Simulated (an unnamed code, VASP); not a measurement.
# Cross-check of W2COF (W2COF MXene monolayer) between VASP and the unnamed code, part 2 of 2

Wanted: the spread between two codes on one cell, functional and k mesh. Of the first pair: The structure shown is the start of the unnamed-code relaxation below; VASP solves that cell, so the two are compared at the walk's first step.

VASP 6.6.1 and the unnamed code.

So far: The starting structure; the unnamed code: relaxation, PBE with D3(BJ).

## (3) VASP: single point, PBE with D3(BJ), start cell, pair 1

Level of this step: PBE with D3(BJ), zero-moment start; plane waves and PAW (F, W, C, O) (VASP).

The same cell, functional, mesh and smearing now go to VASP, with its own data sets.

Lines of VASP's logs that name or quote its potential files are left out.

INCAR reads:

```
SYSTEM = W2COF
PREC = Accurate
ENCUT = 520
EDIFF = 1E-06
NELM = 200
ISMEAR = -1
SIGMA = 0.05
LREAL = .FALSE.
ALGO = Normal
GGA = PE
IVDW = 12
NBANDS = 23
ISPIN = 2
MAGMOM = 0 -0 -0 0 0
LASPH = .TRUE.
LMAXMIX = 4
LORBIT = 11
LWAVE = .FALSE.
LCHARG = .FALSE.
ISIF = 2
LDIPOL = .TRUE.
IDIPOL = 3
DIPOL = 0.5 0.5 0.499
LVHAR = .TRUE.
GGA_COMPAT = .FALSE.
NELMDL = -8
KPAR = 2
```

POSCAR reads:

```
W2COF
1.0
    3.1254080000      0.0000000000      0.0000000000
   -1.5627040000      2.7066830000      0.0000000000
    0.0000000000      0.0000000000     40.0009930000
F W C O
1 2 1 1
Direct
    0.3333332718      0.6666665435      0.4437389842
    0.6666666051      0.3333332102      0.4668782847
    0.3333332718      0.6666665435      0.5285368791
    0.9999999385      0.9999998768      0.4977075694
    0.6666666051      0.3333332102      0.5562610158
```

KPOINTS reads:

```
Automatic mesh
0
Gamma
12 12 1
0 0 0
```

Potentials, in the order of the species: F, W, C and O (PBE family, release 64).

Run with:

```console
mpirun -np 2 vasp_std
```

Numbers of over 12 decimals in the logs are rounded to 6 here.

Log:

```text
[banner, memory and clock lines left out]
running    2 mpi-ranks, on    1 nodes
 distrk:  each k-point on    1 cores,    2 groups
 distr:  one band on    1 cores,    1 groups

 POSCAR found type information on POSCAR F W C O
 POSCAR found :  4 types and       5 ions
 LDA part: xc-table for (Slater+PW92), standard interpolation
 POSCAR, INCAR and KPOINTS ok, starting setup
 FFT: planning ... GRIDC
 FFT: planning ... GRID_SOFT
 FFT: planning ... GRID
 WAVECAR not read
 entering main loop
       N       E                     dE             d eps       ncg     rms          rms(c)
DAV:   1     0.247233075370E+03    0.24723E+03   -0.10360E+04  1884   0.906E+02
DAV:   2    -0.121427992659E+02   -0.25938E+03   -0.24478E+03  2662   0.225E+02
DAV:   3    -0.505532939445E+02   -0.38410E+02   -0.37320E+02  2299   0.101E+02
DAV:   4    -0.517758304844E+02   -0.12225E+01   -0.11865E+01  2485   0.194E+01
DAV:   5    -0.517986758446E+02   -0.22845E-01   -0.22724E-01  2330   0.228E+00
DAV:   6    -0.517992123127E+02   -0.53647E-03   -0.53628E-03  2486   0.332E-01
DAV:   7    -0.517992260225E+02   -0.13710E-04   -0.13708E-04  2398   0.482E-02
DAV:   8    -0.517992265240E+02   -0.50146E-06   -0.50153E-06  2492   0.871E-03    0.460E+01
DAV:   9    -0.463771858560E+02    0.54220E+01   -0.49302E+01  2487   0.379E+01    0.188E+01
DAV:  10    -0.739779233637E+02   -0.27601E+02   -0.14624E+02  2904   0.685E+01    0.242E+01
DAV:  11    -0.441864077485E+02    0.29792E+02   -0.75448E+01  3104   0.519E+01    0.105E+01
DAV:  12    -0.439233588800E+02    0.26305E+00   -0.12447E+01  2306   0.166E+01    0.288E+00
DAV:  13    -0.438177931811E+02    0.10557E+00   -0.14104E+00  2445   0.649E+00    0.255E+00
DAV:  14    -0.439756844803E+02   -0.15789E+00   -0.25208E-01  2470   0.210E+00    0.418E+00
[...]
DAV:  30    -0.437775289159E+02   -0.33260E-04   -0.19694E-06  1898   0.594E-03    0.169E-02
DAV:  31    -0.437775531651E+02   -0.24249E-04   -0.30567E-06  1803   0.712E-03    0.291E-03
DAV:  32    -0.437775665634E+02   -0.13398E-04   -0.63986E-07  1646   0.368E-03    0.229E-03
DAV:  33    -0.437775722027E+02   -0.56392E-05   -0.14612E-07  1595   0.197E-03    0.208E-03
DAV:  34    -0.437775790537E+02   -0.68510E-05   -0.31447E-07  1551   0.215E-03    0.379E-03
DAV:  35    -0.437775827862E+02   -0.37325E-05   -0.17587E-07  1596   0.171E-03    0.248E-03
DAV:  36    -0.437775842823E+02   -0.14961E-05   -0.60003E-08  1602   0.104E-03    0.725E-04
DAV:  37    -0.437775852138E+02   -0.93155E-06   -0.37921E-08  1553   0.789E-04
   1 F= -.44869517E+02 E0= -.44842672E+02  d E =-.536898E-01  mag=    -0.0000
```

Parts of OUTCAR (step 3):

```text
ion  position               nearest neighbor table
   1  0.333  0.667  0.444-   2 2.03   2 2.03   2 2.03
   2  0.667  0.333  0.467-   1 2.03   1 2.03   1 2.03   4 2.19   4 2.19   4 2.19   3 3.06   3 3.06
                             3 3.06
   3  0.333  0.667  0.529-   5 2.12   5 2.12   5 2.12   4 2.19   4 2.19   4 2.19   2 3.06   2 3.06
                             2 3.06
   4  1.000  1.000  0.498-   2 2.19   2 2.19   2 2.19   3 2.19   3 2.19   3 2.19
   5  0.667  0.333  0.556-   3 2.12   3 2.12   3 2.12

  LATTYP: Found a hexagonal cell.
 ALAT       =     3.1254080000
 C/A-ratio  =    12.7986467687

 Subroutine GETGRP returns: Found  6 space group operations
 (whereof  6 operations were pure point group operations)

The static configuration has the point symmetry C_3v.

 Found     19 irreducible k-points:

   k-points           NKPTS =     19   k-points in BZ     NKDIM =     19   number of bands    NBANDS=     23

   dimension x,y,z NGX =    24 NGY =   24 NGZ =  300
   dimension x,y,z NGXF=    48 NGYF=   48 NGZF=  600

   ENCUT  =  520.0 eV  38.22 Ry    6.18 a.u.   5.81  5.81 74.38*2*pi/ulx,y,z

   NELECT =      29.0000    total number of electrons

 k-points in reciprocal lattice and weights: Automatic mesh
   0.00000000  0.00000000  0.00000000       0.007
   0.08333333 -0.00000000  0.00000000       0.042
   0.16666667  0.00000000  0.00000000       0.042
   0.25000000 -0.00000000  0.00000000       0.042
   0.33333333  0.00000000  0.00000000       0.042
   0.41666667 -0.00000000  0.00000000       0.042
   0.50000000 -0.00000000  0.00000000       0.021
   0.08333333  0.08333333  0.00000000       0.042
   0.16666667  0.08333333  0.00000000       0.083
[...]
0.33333333  0.25000000  0.00000000       0.083
   0.33333333  0.33333333  0.00000000       0.014

 dipolmoment           0.000000      0.000000      0.135850 electrons x Angstroem

 average (electrostatic) potential at core
       1 -86.6247       2 -49.3121       3 -49.7905       4 -57.9987       5 -78.9523

 E-fermi :  -2.1891

 spin component 1
 k-point     1 :       0.0000    0.0000    0.0000
  band No.  band energies     occupation
    ...
     13      -4.2243      1.00000
     14      -4.2243      1.00000
     15      -3.2960      1.00000
     16      -2.1954      0.53185
     17      -2.1954      0.53184
     18      -1.9889      0.01794
     19      -0.6343      0.00000
     20      -0.6343      0.00000
     21      -0.3878      0.00000
     22       0.4431      0.00000
    ...

 k-point     2 :       0.0833   -0.0000    0.0000
  band No.  band energies     occupation
    ...
     12      -5.8093      1.00000
     13      -4.1507      1.00000
     14      -3.8746      1.00000
     15      -3.1681      1.00000
     16      -2.2881      0.87868
     17      -2.0944      0.13087
     18      -1.8021      0.00044
     19      -0.6713      0.00000
     20      -0.5706      0.00000
     21      -0.2119      0.00000
    ...

 k-point     3 :       0.1667    0.0000    0.0000
  band No.  band energies     occupation
    ...
     12      -5.9919      1.00000
     13      -4.3708      1.00000
     14      -3.3194      1.00000
     15      -2.7965      0.99999
     16      -2.2045      0.57652
     17      -1.7556      0.00017
     18      -1.5290      0.00000
     19      -0.6936      0.00000
     20      -0.4231      0.00000
     21       0.2726      0.00000
    ...

 k-point     4 :       0.2500   -0.0000    0.0000
  band No.  band energies     occupation
    ...
     11      -6.5520      1.00000
     12      -6.3225      1.00000
     13      -4.6658      1.00000
     14      -2.7901      0.99999
     15      -2.3699      0.97384
     16      -2.0328      0.04204
     17      -1.2680      0.00000
     18      -1.0857      0.00000
     19      -0.5612      0.00000
     20      -0.2494      0.00000
    ...

 k-point     5 :       0.3333    0.0000    0.0000
  band No.  band energies     occupation
    ...
     11      -6.7050      1.00000
     12      -6.5541      1.00000
     13      -4.9080      1.00000
     14      -2.2234      0.66527
     15      -2.2134      0.61930
     16      -1.7742      0.00025
     17      -0.9110      0.00000
     18      -0.8722      0.00000
     19      -0.0423      0.00000
     20       0.1999      0.00000
    ...

 k-point     6 :       0.4167   -0.0000    0.0000
  band No.  band energies     occupation
    ...
     10      -7.6749      1.00000
     11      -6.8678      1.00000
     12      -6.4197      1.00000
     13      -5.0204      1.00000
     14      -2.2852      0.87250
     15      -1.6832      0.00004
     16      -1.5750      0.00000
     17      -0.7877      0.00000
     18      -0.7805      0.00000
     19       0.1346      0.00000
    ...

 Edisp (eV)   -1.09193

  Total       2.41852     2.41852    -1.39229     0.00000     0.00000     0.00000
  in kB      11.45106    11.45106    -6.59212     0.00000     0.00000     0.00000
  external pressure =        5.44 kB  Pullay stress =        0.00 kB

  energy-cutoff  :      520.00
  volume of cell :      338.39
      direct lattice vectors                 reciprocal lattice vectors
     3.125408000  0.000000000  0.000000000     0.319958226  0.184727949  0.000000000
    -1.562704000  2.706683000  0.000000000     0.000000000  0.369455899  0.000000000
     0.000000000  0.000000000 40.000993000     0.000000000  0.000000000  0.024999379

 POSITION                                       TOTAL-FORCE (eV/Angst)
 -----------------------------------------------------------------------------------
      0.00000      1.80445     17.75000        -0.000000     -0.000000     -5.597281
      1.56270      0.90223     18.67559        -0.000000      0.000000      8.486073
      0.00000      1.80445     21.14200        -0.000000      0.000000     -1.706943
      1.56270      2.70668     19.90880         0.000000     -0.000000     -0.829905
      1.56270      0.90223     22.25099         0.000000     -0.000000     -0.351944
 -----------------------------------------------------------------------------------
    total drift:                               -0.000000      0.001082      0.001201

  FREE ENERGIE OF THE ION-ELECTRON SYSTEM (eV)
  ---------------------------------------------------
  free  energy   TOTEN  =       -44.8695171055 eV

  energy  without entropy=      -44.8158272814  energy(sigma->0) =      -44.84267219

 vacuum level on the upper side and lower side of the slab         3.394         0.487

 total charge
# of ion       s       p       d       tot
------------------------------------------
    1        1.751   4.415   0.000   6.166
    2        0.522   0.657   4.363   5.542
    3        0.529   0.708   4.075   5.313
    4        0.854   1.583   0.000   2.437
    5        1.572   3.392   0.000   4.964
--------------------------------------------------
tot          5.229  10.756   8.437  24.422

 magnetization (x)
# of ion       s       p       d       tot
------------------------------------------
    1       -0.000  -0.000   0.000  -0.000
    2       -0.000  -0.000   0.000   0.000
    3        0.000   0.000   0.000   0.000
    4        0.000   0.000   0.000   0.000
    5        0.000  -0.000   0.000  -0.000
--------------------------------------------------
tot         -0.000  -0.000   0.000   0.000

[... 5 further parts left out ...]
```

This run allows spin, but its moments start at zero, where symmetry between the spins tends to hold them, although W can carry a moment. Its electron count is odd, so without a moment it is a metal by construction. The data set W keeps the semicore shell frozen, which is cheaper and a little less accurate.

## (4) Comparison

Known differences besides the potentials themselves: the unnamed code cuts the interaction across the vacuum, VASP repeats the sheet with a dipole correction (LDIPOL); the data sets hold 45 valence electrons in the unnamed code (on its default PAW (the set named soft_2) files) and 29 in VASP; the cutoff is 420 eV in the unnamed code and 520 eV in VASP. Total energies have different zeros and are not compared.

Forces (eV/Å; atoms numbered as in POSCAR):

```csv
atom,"unnamed code x, y, z","VASP x, y, z"
F1,"0.000, 0.000, -5.259","0.000, 0.000, -5.597"
W2,"0.000, 0.000, 7.967","0.000, 0.000, 8.486"
W3,"0.000, 0.000, -1.810","0.000, 0.000, -1.707"
C4,"0.000, 0.000, -0.698","0.000, 0.000, -0.830"
O5,"0.000, 0.000, -0.199","0.000, 0.000, -0.352"
```

The forces differ by 170 meV/Å r.m.s., which is 6.4 % of the r.m.s. force of 2.672 eV/Å (both taken over all components). Moments aren't recorded for both runs of this pair, so they may hold unlike magnetic states. Where the cell holds vacuum, a pressure given here is an average over it and none of the material.

## (5) Further runs

Further runs change the set-up of one program: the unnamed code's method, potentials or start, or VASP's data sets, cutoff or form of LDA. The table gives that difference for each run.

```csv
run,r.m.s. force difference (meV/Å)
as above,170
"VASP with the data sets F, W_sv, C and O",196
```

## (6) the unnamed code: relaxation, PBE with D3(BJ)

This run makes the geometry at which the two programs are then compared.

The structure compared here is the end of the unnamed-code relaxation.

This is the run of step 2 again, met here at its other cell.

## (7) VASP: single point, PBE with D3(BJ), relaxed cell, pair 2

The same cell, functional, mesh and smearing now go to VASP, with its own data sets.

INCAR is that of step 3.

POSCAR reads:

```
W2COF
1.0
    3.1464639319      0.0000000000      0.0000000000
   -1.5732319659      2.7249176971      0.0000000000
    0.0000000000      0.0000000000     40.0009932554
F W C O
1 2 1 1
Direct
    0.3333333333      0.6666666667      0.4380899739
    0.6666666666      0.3333333334      0.4751864020
    0.3333333333      0.6666666667      0.5277209130
    1.0000000000      0.0000000000      0.4974011085
    0.6666666666      0.3333333334      0.5547243360
```

KPOINTS is that of step 3.

Run with:

```console
mpirun -np 2 vasp_std
```

Log:

```text
[... set-up lines as in an earlier step ...]
 entering main loop
       N       E                     dE             d eps       ncg     rms          rms(c)
DAV:   1     0.250746453576E+03    0.25075E+03   -0.10278E+04  1868   0.903E+02
DAV:   2    -0.157271504247E+02   -0.26647E+03   -0.25104E+03  2759   0.224E+02
DAV:   3    -0.530831498491E+02   -0.37356E+02   -0.36683E+02  2260   0.989E+01
DAV:   4    -0.541411829520E+02   -0.10580E+01   -0.10466E+01  2516   0.188E+01
[...]
DAV:  27    -0.463232760793E+02   -0.15900E-05   -0.27131E-08  1582   0.682E-04    0.546E-04
DAV:  28    -0.463232771475E+02   -0.10682E-05   -0.18250E-08  1491   0.572E-04    0.374E-04
DAV:  29    -0.463232780058E+02   -0.85828E-06   -0.15303E-08  1490   0.409E-04
   1 F= -.47420275E+02 E0= -.47415480E+02  d E =-.958938E-02  mag=     0.0000
```

OUTCAR, selected parts (step 7):

```text
 Edisp (eV)   -1.09700

  Total      -0.00993    -0.00993    -0.21109    -0.00000     0.00000     0.00000
  in kB      -0.04639    -0.04639    -0.98611    -0.00000     0.00000     0.00000
  external pressure =       -0.36 kB  Pullay stress =        0.00 kB

 POSITION                                       TOTAL-FORCE (eV/Angst)
 -----------------------------------------------------------------------------------
     -0.00000      1.81661     17.52403        -0.000000      0.000000      0.032908
      1.57323      0.90831     19.00793        -0.000000     -0.000000     -0.030409
     -0.00000      1.81661     21.10936        -0.000000     -0.000000     -0.107375
      0.00000      0.00000     19.89654        -0.000000      0.000000      0.078844
      1.57323      0.90831     22.18952         0.000000     -0.000000      0.026032
 -----------------------------------------------------------------------------------
    total drift:                                0.000000     -0.000001     -0.002150

  FREE ENERGIE OF THE ION-ELECTRON SYSTEM (eV)
  ---------------------------------------------------
  free  energy   TOTEN  =       -47.4202745461 eV

  energy  without entropy=      -47.4106851612  energy(sigma->0) =      -47.41547985

 magnetization (x)
# of ion       s       p       d       tot
------------------------------------------
    1       -0.000  -0.000   0.000  -0.000
    2        0.000   0.000   0.000   0.000
    3        0.000   0.000   0.000   0.000
    4       -0.000  -0.000   0.000  -0.000
    5       -0.000  -0.000   0.000  -0.000
--------------------------------------------------
tot         -0.000  -0.000   0.000   0.000

[... 1 part as in an earlier step ...]

[... 2 further parts left out ...]
[key lines of the parts left out:]
E-fermi :  -3.3879
```

## (8) Comparison

What differs besides the data sets and the points named for the pairs above, as far as they apply: the data sets hold 45 valence electrons in the unnamed code (on its default PAW (the set named soft_2) files) and 29 in VASP. Total energies have different zeros and are not compared.

Forces (eV/Å; atoms numbered as in POSCAR):

```csv
atom,"unnamed code x, y, z","VASP x, y, z"
F1,"0.000, 0.000, 0.002","0.000, 0.000, 0.033"
W2,"0.000, 0.000, -0.002","0.000, 0.000, -0.030"
W3,"0.000, 0.000, 0.001","0.000, 0.000, -0.107"
C4,"0.000, 0.000, -0.001","0.000, 0.000, 0.079"
O5,"0.000, 0.000, 0.000","0.000, 0.000, 0.026"
```

The forces differ by 37 meV/Å r.m.s., where the r.m.s. force is 0.001 eV/Å in the unnamed code and 0.037 eV/Å in VASP: the atoms lie near their places of rest in the unnamed code, so a percentage would say little (all taken over all components). Where the cell holds vacuum, a pressure given here is an average over it and none of the material.

## (9) What came out

```json
{"r.m.s. force difference (single point, PBE with D3(BJ), start cell, pair 1)": "6.4 % of the r.m.s. force", "r.m.s. force difference (single point, PBE with D3(BJ), relaxed cell, pair 2)": "37 meV/Å"}
```

The r.m.s. force difference is 37 meV/Å (single point, PBE with D3(BJ), relaxed cell, pair 2), beyond the 12 meV/Å picked in this series as the mark of a large difference. The data sets hold unlike numbers of valence electrons (45 in the unnamed code and 29 in VASP), so part of the differences may come from the potentials. For single point, PBE with D3(BJ), start cell, pair 1, no further run moves any of the tabulated differences by more than a quarter of its size. What causes the difference of the single point, PBE with D3(BJ), relaxed cell, pair 2 pair stays open here. How closely two codes agree says nothing of how well the functional describes the real material.

[Lines on the potential files, build, host, timing and source positions are cut from VASP's logs without a mark.]

[Logs are printed without paths, hosts, clocks, repeated set-up lines and the standing remarks that a program may print on its own settings, such as how far it seeks lower states.]

[Hosts, paths, dates, database ids (printed as entryN), source tags and the programs' standing remarks are cut or masked in the printed files.]

[VASP runs that did not converge can be left out without a line of their own.]
